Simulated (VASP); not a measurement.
Computed with PBE GGA, VASP's PBE PAW potentials (set 64) (plane waves; VASP).

VASP input:

File POSCAR:
```
CdSiP2
1
   -2.7524950000     2.7524950000     5.4243240000
    2.7524950000    -2.7524950000     5.4243240000
    2.7524950000     2.7524950000    -5.4243240000
Cd Si P
2 2 4
Direct
  0.7500000000   0.2500000000   0.5000000000
  0.0000000000   0.0000000000   0.0000000000
  0.2500000000   0.7500000000   0.5000000000
  0.5000000000   0.5000000000   0.0000000000
  0.1324000000   0.1250000000   0.5074000000
  0.6176000000   0.6250000000   0.4926000000
  0.3750000000   0.8676000000   0.9926000000
  0.8750000000   0.3824000000   0.0074000000
```

INCAR:
```
LREAL=.False.   ! projection in real space or not
LEPSILON=.True.
ENCUT=300   ! plane-wave cut-off (eV)
ALGO=Normal   ! blocked Davidson
LMAXMIX=4   ! l cut-off of mixed one-centre charges
PREC=Accurate
IBRION=8   ! DFPT with symmetry
LCHARG=.False.
GGA=PE
NELM=100
LASPH=.True.   ! aspherical one-centre terms
SIGMA=0.136   ! width (eV)
SYSTEM=CdSiP2
EDIFF=1E-8   ! SCF stop (eV)
ISIF=2
ISMEAR=0
LWAVE=.False.
NSW=1
```

KPOINTS:
```
Automatic mesh
0
Gamma
5 5 5
0 0 0
```

POTCAR, in this order: Cd Si P (PBE.64 set). Program: vasp_std.

Output of the run:

File OUTCAR:
```


 HEAD OF MICROSCOPIC STATIC DIELECTRIC TENSOR (INDEPENDENT PARTICLE, excluding Hartree and local field effects)
 ------------------------------------------------------
          12.232629     0.000000     0.000000
           0.000000    12.232629     0.000000
           0.000000    -0.000000    12.580404
 ------------------------------------------------------

 MACROSCOPIC STATIC DIELECTRIC TENSOR (including local field effects in DFT)
 ------------------------------------------------------
          11.582202    -0.000000     0.000000
          -0.000000    11.582202    -0.000000
           0.000000     0.000000    11.972061
 ------------------------------------------------------

 PIEZOELECTRIC TENSOR (including local field effects)  for field in x, y, z        (e  Angst)
          XX          YY          ZZ          XY          YZ          ZX
  --------------------------------------------------------------------------------
  x     0.00000     0.00000    -0.00000     0.00000     5.90757     0.00000
  y     0.00000     0.00000     0.00000     0.00000     0.00000     5.90757
  z     0.00000     0.00000     0.00000     6.52991     0.00000     0.00000

 PIEZOELECTRIC TENSOR (including local field effects)  for field in x, y, z        (C/m^2)
          XX          YY          ZZ          XY          YZ          ZX
  --------------------------------------------------------------------------------
  x     0.00000     0.00000    -0.00000     0.00000     0.57579     0.00000
  y     0.00000     0.00000     0.00000     0.00000     0.00000     0.57579
  z     0.00000     0.00000     0.00000     0.63644     0.00000     0.00000

 BORN EFFECTIVE CHARGES (including local field effects) (in |e|, cummulative output)
 ---------------------------------------------------------------------------------
 ion    1
    1     1.54927    -0.03019     0.00000
    2     0.03019     1.54927     0.00000
    3     0.00000     0.00000     1.39518
 ion    2
    1     1.54927     0.03019     0.00000
    2    -0.03019     1.54927    -0.00000
    3     0.00000     0.00000     1.39518
 ion    3
    1     2.12089    -0.20293     0.00000
    2     0.20293     2.12089     0.00000
    3     0.00000     0.00000     2.42141
 ion    4
    1     2.12089     0.20293    -0.00000
    2    -0.20293     2.12089     0.00000
    3     0.00000     0.00000     2.42141
 ion    5
    1    -1.96027     0.00000    -0.32856
    2     0.00000    -1.70989     0.00000
    3    -0.25643     0.00000    -1.90830
 ion    6
    1    -1.96027     0.00000     0.32856
    2    -0.00000    -1.70989     0.00000
    3     0.25643     0.00000    -1.90830
 ion    7
    1    -1.70989    -0.00000     0.00000
    2     0.00000    -1.96027     0.32856
    3     0.00000     0.25643    -1.90830
 ion    8
    1    -1.70989    -0.00000     0.00000
    2    -0.00000    -1.96027    -0.32856
    3     0.00000    -0.25643    -1.90830

   1 f  =   12.576314 THz    79.019312 2PiTHz  419.500685 cm-1    52.011433 meV

   2 f  =   12.576314 THz    79.019312 2PiTHz  419.500685 cm-1    52.011433 meV

   3 f  =   12.217222 THz    76.763070 2PiTHz  407.522659 cm-1    50.526347 meV

   4 f  =   11.881963 THz    74.656575 2PiTHz  396.339622 cm-1    49.139828 meV

   5 f  =   11.759227 THz    73.885400 2PiTHz  392.245580 cm-1    48.632232 meV

   6 f  =   11.759227 THz    73.885400 2PiTHz  392.245580 cm-1    48.632232 meV

   7 f  =   11.626065 THz    73.048721 2PiTHz  387.803785 cm-1    48.081520 meV

   8 f  =   11.452722 THz    71.959573 2PiTHz  382.021676 cm-1    47.364630 meV

   9 f  =   11.015047 THz    69.209581 2PiTHz  367.422415 cm-1    45.554553 meV

  10 f  =   11.015047 THz    69.209581 2PiTHz  367.422415 cm-1    45.554553 meV

  11 f  =   10.012587 THz    62.910937 2PiTHz  333.983941 cm-1    41.408713 meV

  12 f  =    9.917314 THz    62.312322 2PiTHz  330.805989 cm-1    41.014697 meV

  13 f  =    8.664698 THz    54.441903 2PiTHz  289.023212 cm-1    35.834295 meV

  14 f  =    7.988965 THz    50.196146 2PiTHz  266.483178 cm-1    33.039688 meV

  15 f  =    7.988965 THz    50.196146 2PiTHz  266.483178 cm-1    33.039688 meV

  16 f  =    4.756640 THz    29.886849 2PiTHz  158.664423 cm-1    19.671872 meV

  17 f  =    4.756640 THz    29.886849 2PiTHz  158.664423 cm-1    19.671872 meV

  18 f  =    3.381978 THz    21.249591 2PiTHz  112.810627 cm-1    13.986729 meV

  19 f  =    2.853562 THz    17.929458 2PiTHz   95.184578 cm-1    11.801378 meV

  20 f  =    1.386400 THz     8.711006 2PiTHz   46.245316 cm-1     5.733686 meV

  21 f  =    1.386400 THz     8.711006 2PiTHz   46.245316 cm-1     5.733686 meV

  22 f/i=    0.005029 THz     0.031596 2PiTHz    0.167741 cm-1     0.020797 meV

  23 f/i=    0.010674 THz     0.067067 2PiTHz    0.356050 cm-1     0.044145 meV
...
```
(Selected blocks of OUTCAR.)

The dielectric response may not be converged in the k-mesh; for small gaps it tends to come out too large.

The structure was generated: CdSiP2 was put into an ordered model structure, which need not be its known phase. The cell was not relaxed at this level. The run is one of a series of settings (EDIFF = 1E-8, IBRION = 8, LEPSILON = .TRUE., NSW = 1 against the base run), some of them coarse on purpose.
